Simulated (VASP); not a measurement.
# RbTeO3 (Pm-3m) in VASP: notebook

The runs below take RbTeO3 through single point, with PBEsol.

Everything below comes from runs of VASP 6.6.1. Logs are shortened: lines on timing, memory, paths and dates and some standing lists are left out, and cuts for length are marked.

**1. Starting point**

Symmetry: Pm-3m, No. 221, cubic system. Conventional cell: a = 4.123 Å, b = 4.123 Å, c = 4.123 Å, α = 90.00°, β = 90.00°, γ = 90.00°. Around Rb (site symmetry m-3m) lie 12 O at 2.92 Å. Around Te (site symmetry m-3m) lie 6 O at 2.06 Å. O (site symmetry 4/mmm) has 2 Te at 2.06 Å as nearest neighbours.

The cell was built by a generator and needn't be a form met in nature.

**2. Single point, PBEsol**

INCAR

```
PREC = Accurate
ENCUT = 520
EDIFF = 1E-6
ISMEAR = 1
SIGMA = 0.05
LREAL = F
LASPH = T
NELM = 60
ALGO = Normal
ISIF = 2
LWAVE = F
LCHARG = F
GGA = PS
NBANDS = 24
```

KPOINTS

```
Automatic mesh
0
Gamma
  5 5 5
```

POSCAR

```
RbTeO3
1.0
    4.1233491751      0.0000000000      0.0000000000
    0.0000000000      4.1233491751      0.0000000000
    0.0000000000      0.0000000000      4.1233491751
Rb Te O
1 1 3
Direct
    0.0000000000      0.0000000000      0.0000000000
    0.5000000000      0.5000000000      0.5000000000
    0.5000000000      0.5000000000      0.0000000000
    0.0000000000      0.5000000000      0.5000000000
    0.5000000000      0.0000000000      0.5000000000
```

Potentials or basis: VASP PAW PBE potentials, release 64 (Rb_sv, Te, O).

Command:

```console
$ cat potpaw_PBE.64/Rb_sv/POTCAR potpaw_PBE.64/Te/POTCAR potpaw_PBE.64/O/POTCAR > POTCAR
$ mpirun -np 1 vasp_std > vasp.out
```

OUTCAR:

```text
PREC = Accurate
   ENCUT = 520
   EDIFF = 1E-6
   ISMEAR = 1
   LREAL = F
   LASPH = T
   NELM = 60
   ISIF = 2
   GGA = PS

 ion  position               nearest neighbor table
   1  0.000  0.000  0.000-   3 2.92   4 2.92   5 2.92   4 2.92   5 2.92   3 2.92   4 2.92   4 2.92
                             3 2.92   5 2.92   5 2.92   3 2.92   2 3.57   2 3.57   2 3.57   2 3.57
   2  0.500  0.500  0.500-   3 2.06   4 2.06   5 2.06   3 2.06   5 2.06   4 2.06   1 3.57   1 3.57
                             1 3.57   1 3.57   1 3.57   1 3.57   1 3.57   1 3.57
   3  0.500  0.500  0.000-   2 2.06   2 2.06   1 2.92   1 2.92   1 2.92   1 2.92
   4  0.000  0.500  0.500-   2 2.06   2 2.06   1 2.92   1 2.92   1 2.92   1 2.92
   5  0.500  0.000  0.500-   2 2.06   2 2.06   1 2.92   1 2.92   1 2.92   1 2.92

  LATTYP: Found a simple cubic cell.
 ALAT       =     4.1233491751

  Lattice vectors:

 A1 = (   4.1233491751,   0.0000000000,   0.0000000000)
 A2 = (   0.0000000000,   4.1233491751,   0.0000000000)
 A3 = (   0.0000000000,   0.0000000000,   4.1233491751)

Analysis of symmetry for initial positions (statically):
=====================================================================
 Subroutine PRICEL returns:
 Original cell was already a primitive cell.

 Routine SETGRP: Setting up the symmetry group for a
 simple cubic supercell.

 Subroutine GETGRP returns: Found 48 space group operations
 (whereof 48 operations were pure point group operations)
 out of a pool of 48 trial point group operations.

The static configuration has the point symmetry O_h .

Analysis of symmetry for dynamics (positions and initial velocities):
=====================================================================
 Subroutine PRICEL returns:
 Original cell was already a primitive cell.

 Routine SETGRP: Setting up the symmetry group for a
 simple cubic supercell.

 Subroutine GETGRP returns: Found 48 space group operations
 (whereof 48 operations were pure point group operations)
 out of a pool of 48 trial point group operations.

The dynamic configuration has the point symmetry O_h .

 Subroutine INISYM returns: Found 48 space group operations
 (whereof 48 operations are pure point group operations),
 and found     1 'primitive' translations

----------------------------------------------------------------------------------------

                                     Primitive cell

  volume of cell :      70.1052

  direct lattice vectors                    reciprocal lattice vectors
     4.123349175  0.000000000  0.000000000     0.242521299  0.000000000  0.000000000
     0.000000000  4.123349175  0.000000000     0.000000000  0.242521299  0.000000000
     0.000000000  0.000000000  4.123349175     0.000000000  0.000000000  0.242521299

  length of vectors
     4.123349175  4.123349175  4.123349175     0.242521299  0.242521299  0.242521299

  position of ions in fractional coordinates (direct lattice)
     0.000000000  0.000000000  0.000000000
     0.500000000  0.500000000  0.500000000
     0.500000000  0.500000000  0.000000000
     0.000000000  0.500000000  0.500000000
     0.500000000  0.000000000  0.500000000

  ion indices of the primitive-cell ions
   primitive index   ion index
                 1           1
                 2           2
                 3           3
                 4           4
                 5           5

----------------------------------------------------------------------------------------

 KPOINTS: Automatic mesh

Automatic generation of k-mesh.
 Grid dimensions read from file:
 generate k-points for:    5    5    5

 Generating k-lattice:

  Cartesian coordinates                     Fractional coordinates (reciprocal lattice)
     0.048504260  0.000000000  0.000000000     0.200000000  0.000000000  0.000000000
     0.000000000  0.048504260  0.000000000     0.000000000  0.200000000  0.000000000
     0.000000000  0.000000000  0.048504260     0.000000000  0.000000000  0.200000000

  Length of vectors
     0.048504260  0.048504260  0.048504260

  Shift w.r.t. Gamma in fractional coordinates (k-lattice)
     0.000000000  0.000000000  0.000000000

 Subroutine IBZKPT returns following result:
 ===========================================

 Found     10 irreducible k-points:

 Following reciprocal coordinates:
            Coordinates               Weight
  0.000000  0.000000  0.000000      1.000000
  0.200000  0.000000  0.000000      6.000000
  0.400000  0.000000  0.000000      6.000000
  0.200000  0.200000  0.000000     12.000000
  0.400000  0.200000  0.000000     24.000000
  0.400000  0.400000  0.000000     12.000000
  0.200000  0.200000  0.200000      8.000000
  0.400000  0.200000  0.200000     24.000000
  0.400000  0.400000  0.200000     24.000000
  0.400000  0.400000  0.400000      8.000000
   k-points           NKPTS =     10   k-points in BZ     NKDIM =     10   number of bands    NBANDS=     24
   number of dos      NEDOS =    301   number of ions     NIONS =      5
   total plane-waves  NPLWV =  32768
   dimension x,y,z NGX =    32 NGY =   32 NGZ =   32
   dimension x,y,z NGXF=    64 NGYF=   64 NGZF=   64
   ions per type =               1   1   3
   NGX,Y,Z   is equivalent  to a cutoff of  12.90, 12.90, 12.90 a.u.
   NGXF,Y,Z  is equivalent  to a cutoff of  25.80, 25.80, 25.80 a.u.
 SYSTEM =  unknown system
   PREC   = accura    normal or accurate (medium, high low for compatibility)
   ISTART =      0    job   : 0-new  1-cont  2-samecut
   ICHARG =      2    charge: 1-file 2-atom 10-const
   ISPIN  =      1    spin polarized calculation?
   LNONCOLLINEAR =      F non collinear calculations
   LSORBIT =      F    spin-orbit coupling
   LASPH  =      T    aspherical Exc in radial PAW
   ENCUT  =  520.0 eV  38.22 Ry    6.18 a.u.   7.67  7.67  7.67*2*pi/ulx,y,z
   NELM   =     60;   NELMIN=  2; NELMDL= -5     # of ELM steps
   EDIFF  = 0.1E-05   stopping-criterion for ELM
   LREAL  =      F    real-space projection
   EDIFFG = 0.1E-04   stopping-criterion for IOM
   NSW    =      0    number of steps for IOM
   IBRION =     -1    ionic relax: 0-MD 1-quasi-New 2-CG
   NFREE  =      0    steps in history (QN), initial steepest desc. (CG)
   ISIF   =      2    stress and relaxation
   ISYM   =      2    0-nonsym 1-usesym 2-fastsym
   POTIM  = 0.5000    time-step for ionic-motion
   TEBEG  =    0.0;   TEEND  =   0.0 temperature during run
   PSTRESS=    0.0 pullay stress
   NELECT =      33.0000    total number of electrons
   NUPDOWN=      -1.0000    fix difference up-down
   EMIN   =  10.00;   EMAX   =-10.00  energy-range for DOS
   EFERMI =   0.00;   METHOD = LEGACY
   ISMEAR =     1;   SIGMA  =   0.05  broadening in eV -4-tet -1-fermi 0-gaus
   EFERMI_NEDOS =   21; number of points for ismear=-14 and -15
   IALGO  =     38    algorithm
   IMIX   =      4    mixing-type and parameters
     AMIX     =   0.40;   BMIX     =  1.00
     AMIX_MAG =   1.60;   BMIX_MAG =  1.00
  volume/ion in A,a.u.               =      14.02        94.62
  Fermi-wavevector in a.u.,A,eV,Ry     =   1.273491  2.406550 22.065663  1.621780
  Thomas-Fermi vector in A             =   2.406312
   LORBIT       =      0    0 simple, 1 ext, 2 COOP (PROOUT), +10 PAW based schemes
   GGA     = PS    functional components
   LHFCALC =     F    Hartree Fock is set to
   AEXX    =    0.0000 exact exchange contribution
   IVDW    =     0    specifies the selected vdW correction
   LEPSILON=     F    determine dielectric tensor
   LRPA    =     F    only Hartree local field effects (RPA)
 non-spin polarized calculation
 Methfessel and Paxton  Order N= 1 SIGMA  =   0.05
  energy-cutoff  :      520.00
  volume of cell :       70.11
 maximum number of plane-waves:      1908
 NGX is ok and might be reduce to    32
   NGX = 15   NGY = 15   NGZ = 15

 number of electron      33.0000018 magnetization

 Free energy of the ion-electron system (eV)
  ---------------------------------------------------
  ext. energy  EPLUGINS =         0.00000000
  ---------------------------------------------------
  free energy    TOTEN  =       -26.41634435 eV

  energy without entropy =      -26.41455687  energy(sigma->0) =      -26.41574853

 E-fermi :   4.4221     XC(G=0): -10.8256

 val. band max:        4.2961926534   @ k =   0.4000   0.2000   0.0000
 cond. band min:       4.4392602695   @ k =   0.4000   0.2000   0.2000
 fundamental gap:      0.1430676161
 Fermi energy:         4.4221326226

 k-point     1 :       0.0000    0.0000    0.0000
  band No.  band energies     occupation
      1     -20.0614      2.00000
      2     -15.4121      2.00000
      3     -12.5832      2.00000
      4     -12.5832      2.00000
      5      -4.6870      2.00000
      6      -4.6870      2.00000
[... 16 lines left out ...]
     23      12.4522      0.00000
     24      13.3386      0.00000

 k-point     2 :       0.2000    0.0000    0.0000
  band No.  band energies     occupation
      1     -20.0372      2.00000
      2     -15.2918      2.00000
      3     -12.8720      2.00000
      4     -12.5765      2.00000
      5      -4.6554      2.00000
      6      -4.5459      2.00000
[... 16 lines left out ...]
     23      12.4017      0.00000
     24      12.7503      0.00000

 k-point     3 :       0.4000    0.0000    0.0000
  band No.  band energies     occupation
      1     -19.9975      2.00000
      2     -15.0211      2.00000
      3     -13.4026      2.00000
      4     -12.5657      2.00000
      5      -5.0551      2.00000
      6      -4.2474      2.00000
[... 16 lines left out ...]
     23      13.6203      0.00000
     24      14.1389      0.00000

 k-point     4 :       0.2000    0.2000    0.0000
  band No.  band energies     occupation
      1     -20.0164      2.00000
      2     -15.1546      2.00000
      3     -12.9693      2.00000
      4     -12.7348      2.00000
      5      -5.4393      2.00000
      6      -4.4568      2.00000
[... 16 lines left out ...]
     23      12.4988      0.00000
     24      13.1106      0.00000

 k-point     5 :       0.4000    0.2000    0.0000
  band No.  band energies     occupation
      1     -19.9823      2.00000
      2     -14.8400      2.00000
      3     -13.4224      2.00000
      4     -12.7854      2.00000
      5      -6.1791      2.00000
      6      -4.3248      2.00000
[... 16 lines left out ...]
     23      13.8205      0.00000
     24      14.0053      0.00000

 k-point     6 :       0.4000    0.4000    0.0000
  band No.  band energies     occupation
      1     -19.9576      2.00000
      2     -14.3879      2.00000
      3     -13.4929      2.00000
      4     -13.2773      2.00000
      5      -7.0443      2.00000
      6      -4.4053      2.00000
[... 16 lines left out ...]
     23      14.1620      0.00000
     24      14.4844      0.00000

 k-point     7 :       0.2000    0.2000    0.2000
  band No.  band energies     occupation
      1     -19.9984      2.00000
      2     -15.0078      2.00000
      3     -12.9564      2.00000
      4     -12.9564      2.00000
      5      -6.3283      2.00000
      6      -4.4358      2.00000
[... 16 lines left out ...]
     23      12.7960      0.00000
     24      14.0687      0.00000

 k-point     8 :       0.4000    0.2000    0.2000
  band No.  band energies     occupation
      1     -19.9691      2.00000
      2     -14.6647      2.00000
      3     -13.4267      2.00000
      4     -12.9353      2.00000
      5      -7.1263      2.00000
      6      -4.4025      2.00000
[... 16 lines left out ...]
     23      13.7519      0.00000
     24      14.4914      0.00000

 k-point     9 :       0.4000    0.4000    0.2000
  band No.  band energies     occupation
      1     -19.9474      2.00000
      2     -14.2276      2.00000
      3     -13.4733      2.00000
      4     -13.3052      2.00000
      5      -8.0360      2.00000
      6      -4.5173      2.00000
[... 16 lines left out ...]
     23      14.2940      0.00000
     24      14.7638      0.00000

 k-point    10 :       0.4000    0.4000    0.4000
  band No.  band energies     occupation
      1     -19.9308      2.00000
      2     -13.8486      2.00000
      3     -13.4411      2.00000
      4     -13.4411      2.00000
      5      -9.1518      2.00000
      6      -4.6919      2.00000
[... 16 lines left out ...]
     23      14.4124      0.00000
     24      14.7351      0.00000

------------------------ aborting loop because EDIFF is reached ----------------------------------------

  FORCE on cell =-STRESS in cart. coord.  units (eV):
  Direction    XX          YY          ZZ          XY          YZ          ZX
  --------------------------------------------------------------------------------------
  -------------------------------------------------------------------------------------
  Total       -0.0291764     -0.0291764     -0.0291764      0.0000000     -0.0000000     -0.0000000
  in kB       -0.6667939     -0.6667939     -0.6667939      0.0000000     -0.0000000     -0.0000000
  external PRESSURE =      -0.6667939 kB  Pullay stress =       0.0000000 kB

 VOLUME and BASIS-vectors are now :
 -----------------------------------------------------------------------------
  energy-cutoff  :      520.00
  volume of cell :       70.11
      direct lattice vectors                 reciprocal lattice vectors
     4.123349175  0.000000000  0.000000000     0.242521299  0.000000000  0.000000000
     0.000000000  4.123349175  0.000000000     0.000000000  0.242521299  0.000000000
     0.000000000  0.000000000  4.123349175     0.000000000  0.000000000  0.242521299

 POSITION                                       TOTAL-FORCE (eV/Angst)
 -----------------------------------------------------------------------------------
      0.00000      0.00000      0.00000         0.000000      0.000000      0.000000
      2.06167      2.06167      2.06167         0.000000      0.000000      0.000000
      2.06167      2.06167      0.00000         0.000000      0.000000      0.000000
      0.00000      2.06167      2.06167         0.000000      0.000000      0.000000
      2.06167      0.00000      2.06167         0.000000      0.000000      0.000000
 -----------------------------------------------------------------------------------
    total drift:                                0.000000     -0.000000     -0.000000

  FREE ENERGIE OF THE ION-ELECTRON SYSTEM (eV)
  ---------------------------------------------------
  free  energy   TOTEN  =       -26.4163443515 eV

  energy  without entropy=      -26.4145568721  energy(sigma->0) =      -26.41574853
```

Wall time 22 s (1 thread of Intel Xeon Platinum 8375C at 2.90GHz (Ice Lake), shared host); peak memory 0.18 GiB.

What came out:

| Quantity | Value |
| --- | --- |
| Free energy | -26.4163 eV |
| Pressure | -0.1 GPa |
| Band gap on the k mesh | none (metal or under the smearing width) |

Caveat: the PAW data sets were made with another functional, which shifts forces and pressure a little; an odd number of electrons without spin polarisation forces a metal; a magnetic or distorted state may lie lower.

[end of part 1 of 2]
